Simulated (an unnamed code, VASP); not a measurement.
# Si3Ge in two plane-wave programs

Wanted: the spread between two codes on one cell, functional and k mesh. The cell is invented: As first built, before any earlier steps moved the atoms (in the runner's words): ordered cell of the SiGe line on the Si structure. It may not be a known or stable phase. The cell is taken from a series of VASP runs on this material, whose earlier steps may have relaxed, scaled or displaced it; both programs get it as it stands.

Calculated with the unnamed code; plane waves, with VASP 6.6.1 beside it; zone-centre phonons at LDA.

## 1. Starting point

The structure is tetragonal, space group P-4m2 (No. 115). The conventional cell has a = 3.854 Å, b = 3.854 Å, c = 5.448 Å, α = 90.00°, β = 90.00°, γ = 90.00°. Nearest to Ge lie 4 Si at 2.38 Å. Nearest to Si lie 2 Si at 2.34 Å and 2 Ge at 2.38 Å. Si has 4 Si at 2.34 Å nearest. As first built, before any earlier steps moved the atoms (in the runner's words): ordered cell of the SiGe line on the Si structure. Farther neighbours are not listed.

As a file:

```xyz
8
Lattice="5.4478 0.0000 0.0000 0.0000 5.4506 0.0000 0.0000 0.0000 5.4506" Properties=species:S:1:pos:R:3 pbc="T T T"
Ge    2.7239    0.0000    2.7253
Ge    2.7239    2.7253    0.0000
Si    1.3357    1.3626    1.3626
Si    1.3357    4.0879    4.0879
Si    0.0000    0.0000    0.0000
Si    4.1121    1.3626    4.0879
Si    0.0000    2.7253    2.7253
Si    4.1121    4.0879    1.3626
```

## 2. VASP: zone-centre phonons, LDA

Second derivatives magnify differences that forces hide, and they need a tight electronic threshold.

Lines of VASP's logs that name or quote its potential files are left out.

INCAR

```
SYSTEM = Si3Ge
PREC = Accurate
ENCUT = 500
EDIFF = 1E-08
NELM = 100
ISMEAR = 0
SIGMA = 0.03
LREAL = .FALSE.
ALGO = Normal
GGA = CA
NBANDS = 34
LORBIT = 11
LWAVE = .FALSE.
LCHARG = .FALSE.
KPAR = 8
IBRION = 6
NFREE = 2
POTIM = 0.015
NSW = 1
ISIF = 2
```

POSCAR

```
Si3Ge
1.0
    5.4477941127      0.0000000000      0.0000000000
    0.0000000000      5.4505645746      0.0000000000
    0.0000000000      0.0000000000      5.4505645746
Ge Si
2 6
Direct
    0.5000000000      0.0000000000      0.5000000000
    0.5000000000      0.5000000000      0.0000000000
    0.2451727870      0.2500000000      0.2500000000
    0.2451727870      0.7500000000      0.7500000000
    0.0000000000      0.0000000000      0.0000000000
    0.7548272130      0.2500000000      0.7500000000
    0.0000000000      0.5000000000      0.5000000000
    0.7548272130      0.7500000000      0.2500000000
```

KPOINTS

```
Automatic mesh
0
Gamma
4 4 4
0 0 0
```

Potentials, in the order of the species: Ge_d and Si (LDA family, release 64).

Command:

```console
mpirun -np 16 vasp_std
```

Numbers of over 12 decimals in the logs are rounded to 6 here.

Log:

```text
[banner, memory and clock lines left out]
running   16 mpi-ranks, on    1 nodes
 distrk:  each k-point on    2 cores,    8 groups
 distr:  one band on    1 cores,    2 groups

 POSCAR found type information on POSCAR GeSi
 POSCAR found :  2 types and       8 ions
|                                                                             |
|           W    W    AA    RRRRR   N    N  II  N    N   GGGG   !!!           |
|           W    W   A  A   R    R  NN   N  II  NN   N  G    G  !!!           |
|           W    W  A    A  R    R  N N  N  II  N N  N  G       !!!           |
|           W WW W  AAAAAA  RRRRR   N  N N  II  N  N N  G  GGG   !            |
|           WW  WW  A    A  R   R   N   NN  II  N   NN  G    G                |
|           W    W  A    A  R    R  N    N  II  N    N   GGGG   !!!           |
|                                                                             |
|     For optimal performance we recommend to set                             |
|       NCORE = 2 up to number-of-cores-per-socket                            |
|     NCORE specifies how many cores store one orbital (NPAR=cpu/NCORE).      |
|     This setting can greatly improve the performance of VASP for DFT.       |
|     The default, NCORE=1 might be grossly inefficient on modern             |
|     multi-core architectures or massively parallel machines. Do your        |
|     Unfortunately you need to use the default for GW and RPA                |
|     calculations (for HF NCORE is supported but not extensively tested      |
|     yet).                                                                   |
|                                                                             |

 LDA part: xc-table for (Slater(with rela. corr.)+CA(PZ))
 , standard interpolation
 POSCAR, INCAR and KPOINTS ok, starting setup
 FFT: planning ... GRIDC
 FFT: planning ... GRID_SOFT
 FFT: planning ... GRID
 WAVECAR not read
 entering main loop
       N       E                     dE             d eps       ncg     rms          rms(c)
DAV:   1     0.398725693589E+03    0.39873E+03   -0.22904E+04  1516   0.241E+03
DAV:   2     0.248667577494E+02   -0.37386E+03   -0.35839E+03  1248   0.686E+02
DAV:   3    -0.433019004625E+02   -0.68169E+02   -0.66471E+02  1418   0.158E+02
DAV:   4    -0.469791636927E+02   -0.36773E+01   -0.36615E+01  1518   0.426E+01
DAV:   5    -0.470745710292E+02   -0.95407E-01   -0.95327E-01  1610   0.733E+00    0.944E+00
DAV:   6    -0.463893944594E+02    0.68518E+00   -0.37133E-01  1482   0.274E+00    0.559E+00
DAV:   7    -0.460719343095E+02    0.31746E+00   -0.65096E-01  1432   0.320E+00    0.414E-01
DAV:   8    -0.460735566921E+02   -0.16224E-02   -0.52297E-02  1542   0.172E+00    0.223E-01
DAV:   9    -0.460738779087E+02   -0.32122E-03   -0.28432E-03  1532   0.336E-01    0.115E-01
DAV:  10    -0.460739261430E+02   -0.48234E-04   -0.37114E-04  1524   0.106E-01    0.507E-02
DAV:  11    -0.460739234448E+02    0.26982E-05   -0.34079E-05  1568   0.313E-02    0.102E-02
DAV:  12    -0.460739207857E+02    0.26591E-05   -0.11160E-05  1608   0.190E-02    0.517E-03
DAV:  13    -0.460739207817E+02    0.39618E-08   -0.10104E-06  1512   0.560E-03    0.281E-03
DAV:  14    -0.460739207518E+02    0.29936E-07   -0.13722E-07  1408   0.157E-03    0.114E-03
DAV:  15    -0.460739207480E+02    0.38035E-08   -0.12735E-08   974   0.106E-03
   1 F= -.46073921E+02 E0= -.46073921E+02  d E =-.120107E-08
[... from here on, the cycles between the ionic steps are left out ...]
   2 F= -.46072467E+02 E0= -.46072467E+02  d E =-.800666E-08
   5 F= -.46072507E+02 E0= -.46072507E+02  d E =-.155010E-08
   6 F= -.46072417E+02 E0= -.46072417E+02  d E =-.684417E-09
   7 F= -.46072433E+02 E0= -.46072433E+02  d E =-.568474E-07
   8 F= -.46072419E+02 E0= -.46072419E+02  d E =-.188128E-08
   9 F= -.46072419E+02 E0= -.46072419E+02  d E =-.188178E-08
  10 F= -.46072430E+02 E0= -.46072430E+02  d E =-.611035E-08
  11 F= -.46072430E+02 E0= -.46072430E+02  d E =-.611039E-08
  12 F= -.46072399E+02 E0= -.46072399E+02  d E =-.182313E-08
 Finite differences progress:
  Degree of freedom:   6/  6
  Displacement:        1/  2
  Total:              11/ 12
 bond charge predicted
       N       E                     dE             d eps       ncg     rms          rms(c)
DAV:   1    -0.460718611541E+02    0.53761E-03   -0.15358E-01  2192   0.121E+00    0.215E-01
DAV:   2    -0.460725105106E+02   -0.64936E-03   -0.87852E-03  2828   0.378E-01    0.787E-02
DAV:   3    -0.460724070076E+02    0.10350E-03   -0.38061E-04  2588   0.971E-02    0.363E-02
DAV:   4    -0.460723994351E+02    0.75725E-05   -0.89821E-05  2768   0.352E-02    0.147E-02
DAV:   5    -0.460723989517E+02    0.48346E-06   -0.54933E-06  2436   0.136E-02    0.646E-03
DAV:   6    -0.460723987568E+02    0.19489E-06   -0.86489E-07  2564   0.617E-03    0.260E-03
DAV:   7    -0.460723987514E+02    0.54079E-08   -0.24041E-07  2282   0.369E-03    0.437E-04
DAV:   8    -0.460723987506E+02    0.78762E-09   -0.18736E-08  1668   0.179E-03
  13 F= -.46072399E+02 E0= -.46072399E+02  d E =-.182298E-08
 Finite differences progress:
  Degree of freedom:   6/  6
  Displacement:        2/  2
  Total:              12/ 12
```

Parts of OUTCAR (step 2):

```text
ion  position               nearest neighbor table
   1  0.500  0.000  0.500-   3 2.38   4 2.38   6 2.38   8 2.38
   2  0.500  0.500  0.000-   3 2.38   4 2.38   6 2.38   8 2.38
   3  0.245  0.250  0.250-   5 2.34   7 2.34   1 2.38   2 2.38
   4  0.245  0.750  0.750-   5 2.34   7 2.34   1 2.38   2 2.38
   5  0.000  0.000  0.000-   3 2.34   4 2.34   6 2.34   8 2.34
   6  0.755  0.250  0.750-   5 2.34   7 2.34   1 2.38   2 2.38
   7  0.000  0.500  0.500-   3 2.34   4 2.34   6 2.34   8 2.34
   8  0.755  0.750  0.250-   5 2.34   7 2.34   1 2.38   2 2.38

  LATTYP: Found a simple tetragonal cell.
 ALAT       =     5.4505645746
 C/A-ratio  =     0.9994917110

 Subroutine GETGRP returns: Found  8 space group operations
 (whereof  8 operations were pure point group operations)

The static configuration has the point symmetry D_2d.

 Found     18 irreducible k-points:

   k-points           NKPTS =     18   k-points in BZ     NKDIM =     18   number of bands    NBANDS=     34

   dimension x,y,z NGX =    40 NGY =   40 NGZ =   40
   dimension x,y,z NGXF=    80 NGYF=   80 NGZF=   80

   ENCUT  =  500.0 eV  36.75 Ry    6.06 a.u.   9.93  9.94  9.94*2*pi/ulx,y,z

   NELECT =      52.0000    total number of electrons

 k-points in reciprocal lattice and weights: Automatic mesh
   0.00000000  0.00000000  0.00000000       0.016
   0.25000000  0.00000000  0.00000000       0.031
   0.50000000  0.00000000  0.00000000       0.016
   0.00000000  0.25000000  0.00000000       0.062
   0.25000000  0.25000000  0.00000000       0.125
   0.50000000  0.25000000  0.00000000       0.062
   0.00000000  0.50000000  0.00000000       0.031
   0.25000000  0.50000000  0.00000000       0.062
   0.50000000  0.50000000  0.00000000       0.031
[...]
0.25000000  0.50000000  0.50000000       0.031
   0.50000000  0.50000000  0.50000000       0.016

 average (electrostatic) potential at core
       1 -73.9669       2 -73.9668       3 -85.1880       4 -85.1904       5 -85.0727
       6 -85.1880       7 -85.0726       8 -85.1904

 E-fermi :   5.8248

 k-point     1 :       0.0000    0.0000    0.0000
  band No.  band energies     occupation
    ...
     22       2.7336      2.00000
     23       2.7697      2.00000
     24       5.6472      2.00000
     25       5.7115      2.00000
     26       5.7176      2.00000
     27       5.9312      0.00000
     28       6.2096      0.00000
     29       6.3731      0.00000
     30       6.3851      0.00000
     31       6.4198      0.00000
    ...

 k-point     2 :       0.2500    0.0000    0.0000
  band No.  band energies     occupation
    ...
     22       2.9725      2.00000
     23       2.9726      2.00000
     24       4.1775      2.00000
     25       4.8613      2.00000
     26       4.8616      2.00000
     27       6.1591      0.00000
     28       7.0908      0.00000
     29       7.3132      0.00000
     30       7.6671      0.00000
     31       7.6685      0.00000
    ...

 k-point     3 :       0.5000    0.0000    0.0000
  band No.  band energies     occupation
    ...
     22       2.1431      2.00000
     23       3.6165      2.00000
     24       3.6165      2.00000
     25       3.8342      2.00000
     26       3.8342      2.00000
     27       6.5245      0.00000
     28       6.8477      0.00000
     29       8.7125      0.00000
     30       8.8244      0.00000
     31       9.8130      0.00000
    ...

  FREE ENERGIE OF THE ION-ELECTRON SYSTEM (eV)
  ---------------------------------------------------
  free  energy   TOTEN  =       -46.0723987506 eV

  energy  without entropy=      -46.0723987488  energy(sigma->0) =      -46.07239875

 Eigenvectors and eigenvalues of the dynamical matrix
 ----------------------------------------------------

   1 f  =   14.739069 THz    92.608305 2PiTHz  491.642436 cm-1    60.955866 meV
             X         Y         Z           dx          dy          dz
      2.723897  0.000000  2.725282     0.000000    0.039490   -0.073493
      2.723897  2.725282  0.000000    -0.000000    0.039490   -0.073493
      1.335651  1.362641  1.362641    -0.000000    0.001332    0.194982
      1.335651  4.087923  4.087923    -0.000000    0.001332    0.194982
      0.000000  0.000000  0.000000     0.000000    0.232160   -0.432068
      4.112143  1.362641  4.087923    -0.000000   -0.297004    0.355285
      0.000000  2.725282  2.725282     0.000000    0.232160   -0.432068
      4.112143  4.087923  1.362641    -0.000000   -0.297004    0.355285

   2 f  =   14.739069 THz    92.608305 2PiTHz  491.642436 cm-1    60.955866 meV
             X         Y         Z           dx          dy          dz
      2.723897  0.000000  2.725282    -0.000000    0.073493    0.039490
      2.723897  2.725282  0.000000    -0.000000    0.073493    0.039490
      1.335651  1.362641  1.362641     0.000000   -0.355285   -0.297004
      1.335651  4.087923  4.087923     0.000000   -0.355285   -0.297004
      0.000000  0.000000  0.000000    -0.000000    0.432068    0.232160
      4.112143  1.362641  4.087923     0.000000   -0.194982    0.001332
      0.000000  2.725282  2.725282    -0.000000    0.432068    0.232160
      4.112143  4.087923  1.362641     0.000000   -0.194982    0.001332

   3 f  =   14.477897 THz    90.967309 2PiTHz  482.930657 cm-1    59.875743 meV
             X         Y         Z           dx          dy          dz
      2.723897  0.000000  2.725282    -0.122302    0.000000   -0.000000
      2.723897  2.725282  0.000000    -0.122302   -0.000000    0.000000
      1.335651  1.362641  1.362641     0.346057    0.000000    0.000000
      1.335651  4.087923  4.087923     0.346057    0.000000   -0.000000
      0.000000  0.000000  0.000000    -0.495512   -0.000000    0.000000
      4.112143  1.362641  4.087923     0.346057   -0.000000    0.000000
      0.000000  2.725282  2.725282    -0.495512    0.000000   -0.000000
      4.112143  4.087923  1.362641     0.346057   -0.000000    0.000000

   4 f  =   13.588483 THz    85.378954 2PiTHz  453.262991 cm-1    56.197423 meV
             X         Y         Z           dx          dy          dz
      2.723897  0.000000  2.725282     0.000000    0.000000   -0.000000
      2.723897  2.725282  0.000000    -0.000000   -0.000000    0.000000
      1.335651  1.362641  1.362641     0.000000    0.251656    0.251656
      1.335651  4.087923  4.087923    -0.000000   -0.251656   -0.251656
      0.000000  0.000000  0.000000    -0.496666   -0.000000   -0.000000
      4.112143  1.362641  4.087923    -0.000000   -0.251656    0.251656
      0.000000  2.725282  2.725282     0.496666    0.000000    0.000000
      4.112143  4.087923  1.362641     0.000000    0.251656   -0.251656

   5 f  =   13.272236 THz    83.391918 2PiTHz  442.714141 cm-1    54.889533 meV
             X         Y         Z           dx          dy          dz
      2.723897  0.000000  2.725282     0.000000    0.077365   -0.011765
      2.723897  2.725282  0.000000    -0.000000   -0.077365    0.011765
      1.335651  1.362641  1.362641     0.374395   -0.000000   -0.000000
      1.335651  4.087923  4.087923    -0.374395    0.000000    0.000000
      0.000000  0.000000  0.000000     0.000000   -0.521052   -0.079238
      4.112143  1.362641  4.087923    -0.275555    0.000000   -0.000000
      0.000000  2.725282  2.725282    -0.000000    0.521052    0.079238
      4.112143  4.087923  1.362641     0.275555   -0.000000    0.000000

   6 f  =   13.272236 THz    83.391918 2PiTHz  442.714141 cm-1    54.889533 meV
             X         Y         Z           dx          dy          dz
      2.723897  0.000000  2.725282     0.000000   -0.011765   -0.077365
      2.723897  2.725282  0.000000    -0.000000    0.011765    0.077365
      1.335651  1.362641  1.362641     0.275555   -0.000000   -0.000000
      1.335651  4.087923  4.087923    -0.275555    0.000000    0.000000
      0.000000  0.000000  0.000000    -0.000000    0.079238   -0.521052
      4.112143  1.362641  4.087923     0.374395   -0.000000    0.000000
      0.000000  2.725282  2.725282    -0.000000   -0.079238    0.521052
      4.112143  4.087923  1.362641    -0.374395    0.000000   -0.000000

   7 f  =   12.219041 THz    76.774499 2PiTHz  407.583335 cm-1    50.533870 meV
             X         Y         Z           dx          dy          dz
      2.723897  0.000000  2.725282    -0.000000   -0.000000   -0.000000
      2.723897  2.725282  0.000000     0.000000   -0.000000   -0.000000
      1.335651  1.362641  1.362641    -0.000000   -0.353553   -0.353553
      1.335651  4.087923  4.087923     0.000000    0.353553    0.353553
      0.000000  0.000000  0.000000     0.000000    0.000000    0.000000
      4.112143  1.362641  4.087923     0.000000   -0.353553    0.353553
      0.000000  2.725282  2.725282    -0.000000   -0.000000   -0.000000
      4.112143  4.087923  1.362641     0.000000    0.353553   -0.353553

   8 f  =   12.123613 THz    76.174906 2PiTHz  404.400196 cm-1    50.139211 meV
             X         Y         Z           dx          dy          dz
      2.723897  0.000000  2.725282     0.000000    0.000000   -0.000000
      2.723897  2.725282  0.000000    -0.000000   -0.000000   -0.000000
      1.335651  1.362641  1.362641    -0.500000   -0.000000    0.000000
      1.335651  4.087923  4.087923    -0.500000    0.000000   -0.000000
      0.000000  0.000000  0.000000     0.000000   -0.000000    0.000000
      4.112143  1.362641  4.087923     0.500000   -0.000000   -0.000000
      0.000000  2.725282  2.725282     0.000000    0.000000   -0.000000
      4.112143  4.087923  1.362641     0.500000    0.000000    0.000000

   9 f  =   12.070668 THz    75.842246 2PiTHz  402.634155 cm-1    49.920250 meV
             X         Y         Z           dx          dy          dz
      2.723897  0.000000  2.725282    -0.000000    0.000000    0.000000
      2.723897  2.725282  0.000000     0.000000    0.000000    0.000000
      1.335651  1.362641  1.362641    -0.000000    0.353553   -0.353553
      1.335651  4.087923  4.087923    -0.000000   -0.353553    0.353553
      0.000000  0.000000  0.000000     0.000000   -0.000000   -0.000000
      4.112143  1.362641  4.087923     0.000000    0.353553    0.353553
      0.000000  2.725282  2.725282    -0.000000   -0.000000   -0.000000
      4.112143  4.087923  1.362641     0.000000   -0.353553   -0.353553

  10 f  =   11.711188 THz    73.583564 2PiTHz  390.643182 cm-1    48.433560 meV
             X         Y         Z           dx          dy          dz
      2.723897  0.000000  2.725282    -0.000000   -0.291186   -0.191120
      2.723897  2.725282  0.000000     0.000000   -0.291186   -0.191120
      1.335651  1.362641  1.362641     0.000000   -0.007121   -0.177263
      1.335651  4.087923  4.087923     0.000000   -0.007121   -0.177263
      0.000000  0.000000  0.000000     0.000000    0.084553    0.055496
      4.112143  1.362641  4.087923     0.000000    0.390903    0.429158
      0.000000  2.725282  2.725282    -0.000000    0.084553    0.055496
      4.112143  4.087923  1.362641    -0.000000    0.390903    0.429158

  11 f  =   11.711188 THz    73.583564 2PiTHz  390.643182 cm-1    48.433560 meV
             X         Y         Z           dx          dy          dz
      2.723897  0.000000  2.725282    -0.000000    0.191120   -0.291186
      2.723897  2.725282  0.000000     0.000000    0.191120   -0.291186
      1.335651  1.362641  1.362641    -0.000000   -0.429158    0.390903
      1.335651  4.087923  4.087923     0.000000   -0.429158    0.390903
    [... 144 further lines ...]
      4.112143  1.362641  4.087923     0.000000   -0.222130    0.199728
      0.000000  2.725282  2.725282     0.000000   -0.222104    0.199751
      4.112143  4.087923  1.362641     0.000000   -0.222130    0.199728

 ELASTIC MODULI CONTR FROM IONIC RELAXATION (kBar)
 Direction    XX          YY          ZZ          XY          YZ          ZX
 --------------------------------------------------------------------------------
 XX          -0.4471      0.4530      0.4530      0.0000      0.0000      0.0000
 YY           0.4530     -0.4590     -0.4590     -0.0000     -0.0000      0.0000
 ZZ           0.4530     -0.4590     -0.4590     -0.0000     -0.0000      0.0000
 XY           0.0000     -0.0000     -0.0000   -278.5071      0.0000      0.0000
 YZ           0.0000     -0.0000     -0.0000      0.0000   -278.9950     -0.0000
 ZX          -0.0000      0.0000      0.0000      0.0000     -0.0000   -278.5071
 --------------------------------------------------------------------------------

 total charge
# of ion       s       p       d       tot
------------------------------------------
    1        1.121   1.391  10.031  12.544
    2        1.121   1.391  10.031  12.544
    3        0.762   0.934   0.000   1.695
    4        0.762   0.934   0.000   1.695
    5        0.758   0.954   0.000   1.712
    6        0.762   0.934   0.000   1.695
    7        0.758   0.954   0.000   1.712
    8        0.762   0.934   0.000   1.695
--------------------------------------------------
tot          6.805   8.424  20.063  35.292

[... 3 further parts left out ...]
```

CONTCAR:

```
Si3Ge
   1.00000000000000
     5.4477941126999996    0.0000000000000000    0.0000000000000000
     0.0000000000000000    5.4505645746000004    0.0000000000000000
     0.0000000000000000    0.0000000000000000    5.4505645746000004
  Ge              Si
     2     6
Direct
     0.5000000000000000    0.0000000000000000    0.5000000000000000
     0.5000000000000000    0.5000000000000000    0.0000000000000000
     0.2451727870000013    0.2500000000000000    0.2500000000000000
     0.2451727870000013    0.7500000000000000    0.7500000000000000
     0.0000000000000000   -0.0027520084928268    0.0000000000000000
     0.7548272129999987    0.2500000000000000    0.7500000000000000
     0.0000000000000000    0.5000000000000000    0.5000000000000000
     0.7548272129999987    0.7500000000000000    0.2500000000000000
```

(Part 1 of 2 ends here.)

[Lines on the potential files, build, host, timing and source positions are cut from VASP's logs without a mark.]

[Logs are printed without paths, hosts, clocks, repeated set-up lines and the standing remarks that a program may print on its own settings, such as how far it seeks lower states.]

[Hosts, paths, dates, database ids (printed as entryN), source tags and the programs' standing remarks are cut or masked in the printed files.]
